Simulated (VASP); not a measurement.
Consider the following.

```xyz
2
Lattice="0.0000 2.8356 2.8356 2.8356 0.0000 2.8356 2.8356 2.8356 0.0000" Properties=species:S:1:pos:R:3 pbc="T T T"
Al     0.0000     0.0000     0.0000
As     1.4178     1.4178     1.4178
```

Method: SCAN meta-GGA, VASP's PBE PAW potentials (set 64) (plane waves; VASP). Numerical set-up: 400 eV cut-off, 9×9×9 Γ-centred mesh, tetrahedra with Blöchl corrections, potentials Al As.

Problem. Give the energies of bands 2 to 7 at the high-symmetry points, in eV from the valence-band maximum.

Solution. 
| band | Γ | X | U | L | W |
|---|---|---|---|---|---|
| 2 | 0.00 | -5.54 | -5.28 | -5.69 | -5.19 |
| 3 | 0.00 | -2.23 | -3.47 | -0.85 | -3.23 |
| 4 | 0.00 | -2.23 | -1.85 | -0.85 | -2.87 |
| 5 | 2.54 | 1.75 | 2.58 | 2.56 | 4.68 |
| 6 | 4.66 | 2.66 | 5.39 | 5.07 | 6.17 |
| 7 | 4.66 | 11.05 | 8.74 | 5.07 | 6.19 |

The gap is indirect, 1.75 eV, from the valence maximum at Γ to the conduction minimum at X.

The structure comes from a measured AlAs entry (F-43m) of the Crystallography Open Database, whose conditions weren't checked. It was relaxed first.
